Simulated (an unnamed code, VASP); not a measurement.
**H2S in two plane-wave programs**

Wanted: the spread between two codes on one cell, functional and k mesh.

Main program and level: unnamed code; plane waves, with VASP 6.6.1 beside it; single point at r2SCAN with rVV10.

**1. Starting point**

The cell holds 3 atoms: 1 S and 2 H. Cell: a = 10.000 Å, b = 12.500 Å, c = 12.000 Å, α = 90.0°, β = 90.0°, γ = 90.0°. Vacuum lies along a, b and c.

As a file:

```cif
data_structure
_symmetry_space_group_name_H-M 'P 1'
_symmetry_Int_Tables_number 1
_cell_length_a 10.0000
_cell_length_b 12.5000
_cell_length_c 12.0000
_cell_angle_alpha 90.000
_cell_angle_beta 90.000
_cell_angle_gamma 90.000
_cell_volume 1500.00
loop_
_atom_site_label
_atom_site_type_symbol
_atom_site_fract_x
_atom_site_fract_y
_atom_site_fract_z
_atom_site_occupancy
S1 S 0.50000 0.50000 0.53949 1
H2 H 0.50000 0.57741 0.46110 1
H3 H 0.50000 0.42259 0.46110 1
```

**2. VASP: single point, r2SCAN with rVV10**

With cell and atoms fixed, the geometry can't cause a difference; cores, projectors, grids and the points listed under the comparison can.

Lines of VASP's logs that name or quote its potential files are left out.

Contents of INCAR:

```
SYSTEM = H2S
PREC = Normal
ENCUT = 400
EDIFF = 1E-05
NELM = 120
ISMEAR = 0
SIGMA = 0.01
LREAL = Auto
ALGO = Normal
METAGGA = R2SCAN
LUSE_VDW = .TRUE.
IVDW_NL = 2
BPARAM = 11.95
CPARAM = 0.0093
LASPH = .TRUE.
NBANDS = 10
LORBIT = 11
LWAVE = .FALSE.
LCHARG = .FALSE.
NCORE = 4
ISYM = 0
```

Contents of POSCAR:

```
H2S
1.0
   10.0000000000      0.0000000000      0.0000000000
    0.0000000000     12.5000000000      0.0000000000
    0.0000000000      0.0000000000     12.0000000000
S H
1 2
Direct
    0.5000000024      0.5000000290      0.5394932379
    0.4999999952      0.5774137228      0.4611034060
    0.5000000024      0.4225862482      0.4611033560
```

Contents of KPOINTS:

```
Automatic mesh
0
Gamma
1 1 1
0 0 0
```

Potentials, in the order of the species: S and H (PBE family, release 64).

Launch:

```bash
mpirun -np 4 vasp_gam
```

Numbers of over 12 decimals in the logs are rounded to 6 here.

What it wrote:

```text
[banner, memory and clock lines left out]
running    4 mpi-ranks, on    1 nodes
 distrk:  each k-point on    4 cores,    1 groups
 distr:  one band on    4 cores,    1 groups

 POSCAR found type information on POSCAR S H
 POSCAR found :  2 types and       3 ions
|                                                                             |
|               ----> ADVICE to this user running VASP <----                  |
|                                                                             |
|     You have switched on vdW-DFT.                                           |
|     This routine was written and supplied by Jiri Klimes. We recommend      |
|     that you carefully read and cite the following publications:            |
|       J. Klimes, D.R. Bowler, A. Michelides                                 |
|          J. Phys.: Cond Matt. 22 022201 (2010)                              |
|       J. Klimes, D.R. Bowler, A. Michelides                                 |
|          Phys. Rev. B. 83, 195131 (2011)                                    |
|     and references therein.                                                 |
|                                                                             |

|                                                                             |
|               ----> ADVICE to this user running VASP <----                  |
|                                                                             |
|     You have a (more or less) 'small supercell' and for smaller cells       |
|     it is recommended to use the reciprocal-space projection scheme!        |
|     The real-space optimization is not efficient for small cells and it     |
|     is also less accurate ...                                               |
|     Therefore, set LREAL=.FALSE. in the INCAR file.                         |
|                                                                             |

|                                                                             |
|               ----> ADVICE to this user running VASP <----                  |
|                                                                             |
|     You enforced a specific xc type in the INCAR file but a different       |
|     [... a line on the potential file left out ...]
|     I HOPE YOU KNOW WHAT YOU ARE DOING!                                     |
|                                                                             |

 LDA part: xc-table for (None), standard interpolation
 POSCAR, INCAR and KPOINTS ok, starting setup
 FFT: planning ... GRIDC
 FFT: planning ... GRID_SOFT
 FFT: planning ... GRID
 WAVECAR not read
 entering main loop
       N       E                     dE             d eps       ncg     rms          rms(c)
Total rVV10 correction in eV:      0.3497840     8.4651920
DAV:   1     0.646412777563E+02    0.64641E+02   -0.12985E+03    20   0.292E+02
DAV:   2     0.931445865526E+01   -0.55327E+02   -0.54729E+02    38   0.470E+01
DAV:   3    -0.161442289264E+02   -0.25459E+02   -0.25427E+02    30   0.568E+01
DAV:   4    -0.168265884235E+02   -0.68236E+00   -0.68235E+00    32   0.127E+01
DAV:   5    -0.168278321477E+02   -0.12437E-02   -0.12437E-02    32   0.602E-01    0.106E+01
Total rVV10 correction in eV:      0.3507590     8.4667685
DAV:   6    -0.149711484543E+02    0.18567E+01   -0.59536E-01    30   0.410E+00    0.724E+00
Total rVV10 correction in eV:      0.3526779     8.4692787
DAV:   7    -0.148357990409E+02    0.13535E+00   -0.46391E-01    30   0.348E+00    0.755E-01
Total rVV10 correction in eV:      0.3526218     8.4708584
DAV:   8    -0.148397663288E+02   -0.39673E-02   -0.41728E-02    20   0.132E+00    0.935E-01
Total rVV10 correction in eV:      0.3527479     8.4716560
DAV:   9    -0.148424010371E+02   -0.26347E-02   -0.30643E-03    28   0.435E-01    0.334E-01
Total rVV10 correction in eV:      0.3527878     8.4721782
DAV:  10    -0.148476336730E+02   -0.52326E-02   -0.11614E-03    20   0.305E-01    0.356E-01
Total rVV10 correction in eV:      0.3530913     8.4752937
DAV:  11    -0.148588580860E+02   -0.11224E-01   -0.10656E-02    28   0.683E-01    0.104E-01
Total rVV10 correction in eV:      0.3531876     8.4741693
DAV:  12    -0.148617311370E+02   -0.28731E-02   -0.28149E-03    20   0.369E-01    0.105E-01
Total rVV10 correction in eV:      0.3532643     8.4733875
DAV:  13    -0.148628161339E+02   -0.10850E-02   -0.88393E-04    20   0.230E-01    0.106E-01
Total rVV10 correction in eV:      0.3532486     8.4693966
DAV:  14    -0.148642500313E+02   -0.14339E-02   -0.11441E-03    20   0.296E-01    0.199E-02
Total rVV10 correction in eV:      0.3532409     8.4685612
DAV:  15    -0.148646023980E+02   -0.35237E-03   -0.15266E-04    20   0.107E-01    0.781E-03
Total rVV10 correction in eV:      0.3532249     8.4672219
DAV:  16    -0.148648839567E+02   -0.28156E-03   -0.60839E-05    20   0.779E-02    0.817E-03
Total rVV10 correction in eV:      0.3532195     8.4664946
DAV:  17    -0.148650170791E+02   -0.13312E-03   -0.28981E-05    20   0.483E-02    0.999E-03
Total rVV10 correction in eV:      0.3532043     8.4656992
DAV:  18    -0.148651418616E+02   -0.12478E-03   -0.13202E-05    28   0.374E-02    0.250E-03
Total rVV10 correction in eV:      0.3532017     8.4655935
DAV:  19    -0.148651503541E+02   -0.84925E-05   -0.73749E-07    40   0.105E-02
Total rVV10 correction in eV:      0.3531936     8.4652755
Total rVV10 correction in eV:      0.3531965     8.4654243
   1 F= -.14865150E+02 E0= -.14865150E+02  d E =-.577443E-48
```

Hardware: 4 MPI ranks of Intel Xeon 6975P-C (Granite Rapids), shared host.

OUTCAR, selected parts (step 2):

```text
ion  position               nearest neighbor table
   1  0.500  0.500  0.539-   2 1.35   3 1.35
   2  0.500  0.577  0.461-   1 1.35
   3  0.500  0.423  0.461-   1 1.35

 Found      1 irreducible k-points:

   k-points           NKPTS =      1   k-points in BZ     NKDIM =      1   number of bands    NBANDS=     10

   dimension x,y,z NGX =    50 NGY =   64 NGZ =   60
   dimension x,y,z NGXF=   100 NGYF=  128 NGZF=  120

   ENCUT  =  400.0 eV  29.40 Ry    5.42 a.u.  16.31 20.38 19.57*2*pi/ulx,y,z

   NELECT =       8.0000    total number of electrons

 k-points in reciprocal lattice and weights: Automatic mesh
   0.00000000  0.00000000  0.00000000       1.000

 average (electrostatic) potential at core
       1 -99.1945       2 -45.2392       3 -45.2389

 E-fermi :  -6.2498

 k-point     1 :       0.0000    0.0000    0.0000
  band No.  band energies     occupation
      1     -19.1050      2.00000
      2     -11.1505      2.00000
      3      -9.2406      2.00000
      4      -6.3527      2.00000
      5      -0.2324      0.00000
      6      -0.0845      0.00000
      7       0.6171      0.00000
      8       0.9614      0.00000
      9       1.0549      0.00000
    ...

  Total       -0.1074985     -0.4310820     -0.4653864      0.0000054      0.0001981     -0.0002184
  in kB       -0.1148211     -0.4604466     -0.4970877      0.0000058      0.0002116     -0.0002333
  external PRESSURE =      -0.3574518 kB  Pullay stress =       0.0000000 kB

  energy-cutoff  :      400.00
  volume of cell :     1500.00
      direct lattice vectors                 reciprocal lattice vectors
    10.000000000  0.000000000  0.000000000     0.100000000  0.000000000  0.000000000
     0.000000000 12.500000000  0.000000000     0.000000000  0.080000000  0.000000000
     0.000000000  0.000000000 12.000000000     0.000000000  0.000000000  0.083333333

 POSITION                                       TOTAL-FORCE (eV/Angst)
 -----------------------------------------------------------------------------------
      5.00000      6.25000      6.47392         0.000305     -0.000031     -0.360568
      5.00000      7.21767      5.53324        -0.000143     -0.163542      0.180263
      5.00000      5.28233      5.53324        -0.000162      0.163573      0.180305
 -----------------------------------------------------------------------------------
    total drift:                               -0.000618      0.000319     -0.011200

  FREE ENERGIE OF THE ION-ELECTRON SYSTEM (eV)
  ---------------------------------------------------
  free  energy   TOTEN  =       -14.8651503541 eV

  energy  without entropy=      -14.8651503541  energy(sigma->0) =      -14.86515035

 total charge
# of ion       s       p       d       tot
------------------------------------------
    1        1.324   2.457   0.000   3.781
    2        0.561   0.036   0.000   0.597
    3        0.561   0.036   0.000   0.597
--------------------------------------------------
tot          2.446   2.528   0.000   4.975
```

The run ends at a pressure of -0.04 GPa, with forces up to 0.36 eV/Å.

**3. The unnamed code: single point, r2SCAN with rVV10**

The unnamed code runs on its default PAW (the set named soft_2) files.

The same cell, functional, mesh and smearing now go to the unnamed code, which takes its cutoff from its data sets.

Contents of input.yaml:

```yaml
crystal:
  lattice:
    - [10.0, 0.0, 0.0]
    - [0.0, 12.5, 0.0]
    - [0.0, 0.0, 12.0]
  atoms:
    - { symbol: S, position: [0.5000000024, 0.500000029, 0.5394932379] }
    - { symbol: H, position: [0.4999999952, 0.5774137228, 0.461103406] }
    - { symbol: H, position: [0.5000000024, 0.4225862482, 0.461103356] }
hamiltonian:
  xc: r2scan
  pseudopotentials: { kind: paw }
  dispersion: rvv10
kpoints:
  mp_grid: { grid: [1, 1, 1] }
scf:
  occupations: { method: gaussian, width: 0.01 }
  n_extra_bands: 4
output:
  forces: true
  eigenvalues: true
  write_density: true
  write_potential: true
  elf: true
  volumetric_format: npy
```

Launch:

```bash
dft run input.yaml --threads 2 --pin off --max-ram 4608MiB --backend cpu --events-out ev --progress --plain --runs-dir out
```

What it wrote:

```text
scf.n_extra_bands = 4 over 4 filled bands (N_el = 8.0): the run solves 8 bands
Engine: dft, aarch64-unknown-linux-gnu
Pseudopotentials: kind: paw
Pseudopotential: S, paw, valence charge 6, recommended cutoff 500 eV (meta_gga), S.paw
Pseudopotential: H, paw, valence charge 1, recommended cutoff 500 eV (meta_gga), H.paw
Functional definition: r2SCAN+rVV10
  parameter k0 = 0.174
  parameter k1 = 0.065
  parameter a1 = 4.9479
  exchange = r2scan_x(k0 = k0, k1 = k1, a1 = a1)
  correlation = r2scan_c + rvv10(11.95, 0.0093)
Crystal: 3 atoms, lattice volume = 1500.000 Å³
Basis set: ecut = 500 eV, 38131 PW (Γ), exchange–correlation on 360×432×400 points (64 copies of the dense FFT grid, shifted against one another)
Bands: 8, of which v1, the nominal top of the filled ones, is band 4 counted from 1 (3 counted from 0)
Symmetry: 4 space group operations
Space group: Pmm2 (ITA 25), of the structure as read, at distance tolerance 1.1e-4 Å
k-points: 1
Non-local potential: S, projectors of the file, l = 0: 2, l = 1: 2, l = 2: 2
Non-local potential: H, projectors of the file, l = 0: 2, l = 1: 1
PAW form: soft (Blöchl's): semilocal exchange-correlation on the pseudo side does not see the compensation charge
rVV10 density: all electrons in the spheres
PAW frozen core: S, regenerated for the run's functional (the file was generated under x = pbe(κ = 0.804, μ = 0.219515), c = pbe(β = 0.066725))
PAW one-centre angular grid: S, 302 points (default); XC on 160 Gauss nodes
PAW one-centre angular grid: H, 302 points (default); XC on 160 Gauss nodes
Initial density: superposition of atomic densities (neutral atoms: chi_scale 0, normalization atom), corrected by the library's trained network
Initial wavefunctions: pseudopotential atomic-orbital guess
Functional: x = r2scan, c = r2scan + rvv10(b = 11.95, C = 0.0093); τ floored in thin density (d = 2e-4 eV/Å³)
SCF iter   1: F=—  HF=-937.233773 eV  |F-HF|=—  |Δ(HF+E_count)|=         —  Δρ=7.77e-4  dr2=9.26e-3  dr2_τ=3.74e-2  ethr=1.77e-3  ⟨swp⟩=9.0  Hψ=96  notcnv=0
preconditioner: auto → Resta (q_TF=auto, 1.140 Å⁻¹)  ε∞=1.1  [insulator: Δε(μ)=5.878 eV  Ē_g=9.081 eV  σ=0.010 eV  W_gap=1.00  n_scr=34 (ndim 8)  ℏωp=2.3 eV  f_vac=0.873  D(μ)=0.00/eV (n_scr^D=0)  ε∞_Penn≈1.1  vacuum switching on, ρ_ref=6.0e-3 e/Å³]
SCF iter   2: F=—  HF=-937.202533 eV  |F-HF|=—  |Δ(HF+E_count)|=   3.12e-2  Δρ=3.94e-4  dr2=2.62e-3  dr2_τ=6.94e-5  ethr=1.16e-4  ⟨swp⟩=5.0  Hψ=33  notcnv=0
SCF iter   3: F=—  HF=-937.206945 eV  |F-HF|=—  |Δ(HF+E_count)|=   4.41e-3  Δρ=1.64e-4  dr2=8.33e-4  dr2_τ=2.75e-5  ethr=3.28e-5  ⟨swp⟩=6.0  Hψ=26  notcnv=0
SCF iter   4: F=—  HF=-937.207046 eV  |F-HF|=—  |Δ(HF+E_count)|=   1.02e-4  Δρ=3.78e-5  dr2=4.60e-5  dr2_τ=4.65e-7  ethr=1.04e-5  ⟨swp⟩=5.0  Hψ=23  notcnv=0
SCF iter   5: F=—  HF=-937.207055 eV  |F-HF|=—  |Δ(HF+E_count)|=   9.06e-6  Δρ=1.06e-5  dr2=2.04e-6  dr2_τ=1.13e-7  ethr=5.75e-7  ⟨swp⟩=4.0  Hψ=19  notcnv=0
SCF iter   6: F=—  HF=-937.207061 eV  |F-HF|=—  |Δ(HF+E_count)|=   5.77e-6  Δρ=3.35e-6  dr2=1.31e-7  dr2_τ=1.01e-8  ethr=2.55e-8  ⟨swp⟩=3.0  Hψ=16  notcnv=0
SCF iter   7: F=-937.207062 eV  HF=-937.207062 eV  |F-HF|=1.42e-8  |Δ(HF+E_count)|=   9.02e-7  Δρ=4.40e-7  dr2=2.14e-9  dr2_τ=1.62e-10  ethr=1.25e-9  ⟨swp⟩=21.0  Hψ=95  notcnv=0
SCF 1 converged in 7 iterations: F = -937.207062 eV  dr2 = 2.14e-9
  greatest PAW one-centre occupation: 0.877 electrons in one spin orbital (limit 2), on the S atom at site 0 (counted from 0), in its partial waves of l = 0
WARN: The output density's exchange-correlation potential varies sharply where the density is thin. Do not read a vacuum level from v_tot or v_xc, or from such a field of the output density. On a cell that repeats whose density bears no net charge and no dipole along the vacuum's axis use v_es (v_loc + v_h of the components); under efield.dipole_correction with no amplitude use v_es + v_field, which holds any externa [...]
SCF converged after 7 iterations
Free energy (F): -937.207062 eV
Harris-Foulkes:  -937.207062 eV  (|F-HF|=1.42e-8)
Internal energy: -937.207062 eV  (E = F + TS)
E sigma→0 (E₀):  -937.207062 eV
Fermi energy:    -3.258171 eV
--- Per-component energies (eV) ---
  E_band       = -91.593683
  E_kinetic    = 131.868188
  E_local      = -674.807354  (includes V_loc(G=0)·N_el)
  E_nonlocal   = 31.693522
  E_hartree    = 269.057544
  E_xc         = -107.540247
  E_vxc        = -119.084591  (∫ρ·V_xc dr)
  E_paw        = -610.616494  (= ΣΔE_a)
  E_vpaw       = -6.532660  (= ΣTr[D̂ρ^β])
  E_aug_tail   = -0.000518  (compensation charges beyond the density's cutoff)
  E_vtau       = 7.154383  (kinetic-family band-sum trace: ∫τ·v_τ [+ j·A + Jᵃ·Aᵃ] dr)
  E_ewald      = 23.248065
  E_core_change = -0.109767  (= ΣΔE_core)
  E_smearing   = -0.000000  (= −TS)
  E_closure    = 0.000000  (closes the sum)
  Σ components = -937.207062   (vs F -937.207062, Δ=0.00e0)
--- Forces (eV/Å), atoms counted from 1 ---
  atom   1  S      0.00000000     0.00000000    -0.32705043
  atom   2  H      0.00000000    -0.15652665     0.16353597
  atom   3  H      0.00000000     0.15652665     0.16353597
  max |Σ_I F_I| component: 2.15e-5 eV/Å
--- Band table (eV) ---
  k-point 0: bands = ["-19.1139", "-11.1568", "-9.2014", "-6.3247", "-0.1917", "-0.0852", "0.6914", "1.0314"]
```

The job ended after 4.6 min (2 threads of Arm Neoverse N1, shared host; peak memory 3.6 GiB; 8.3 min of CPU time).

**4. Comparison**

Known differences besides the potentials themselves: VASP keeps PBE cores, the unnamed code makes them for the functional; the cutoff is 500 eV in the unnamed code and 400 eV in VASP (PREC = Normal, projectors in real space). Total energies have different zeros and are not compared.

Both answers:

```csv
quantity,unnamed code,VASP,difference
gap on the k mesh (eV),6.133,6.120,+0.013
```

Forces (eV/Å; atoms numbered as in POSCAR):

```csv
atom,"unnamed code x, y, z","VASP x, y, z"
S1,"0.000, 0.000, -0.327","0.000, 0.000, -0.361"
H2,"0.000, -0.157, 0.164","0.000, -0.164, 0.180"
H3,"0.000, 0.157, 0.164","0.000, 0.164, 0.180"
```

The forces differ by 14 meV/Å r.m.s., which is 8.5 % of the r.m.s. force of 0.17 eV/Å (both taken over all components).

**5. What the set-up changes**

Further runs change the set-up of one program: the unnamed code's method, potentials or start, or VASP's data sets, cutoff or form of LDA. The table gives the unnamed code less VASP for each quantity, since a change that brings one quantity closer may part another.

```
                 run  r.m.s. force difference (meV/Å)  gap on the k mesh (eV)
            as above                               14                   0.013
cores kept as stored                              9.3                   0.012
```

The further unnamed-code run took 4 min on 2 threads of Arm Neoverse N1, shared host.

**6. Summary of results**

```
r.m.s. force difference (single point, r2SCAN with rVV10) : 14 meV/Å
```

The r.m.s. force difference is 14 meV/Å (single point, r2SCAN with rVV10), beyond the 12 meV/Å picked in this series as the mark of a large difference. Single point, r2SCAN with rVV10, cores kept as stored: r.m.s. force difference goes from 14 to 9.3 meV/Å. 2 further runs of this series are not shown here. Such differences can come from data sets, numerical settings and the points named under the comparisons, not from the functional's error against experiment.

[Lines on the potential files, build, host, timing and source positions are cut from VASP's logs without a mark.]

[Logs are printed without paths, hosts, clocks, repeated set-up lines and the standing remarks that a program may print on its own settings, such as how far it seeks lower states.]

[Hosts, paths, dates, database ids (printed as entryN), source tags and the programs' standing remarks are cut or masked in the printed files.]
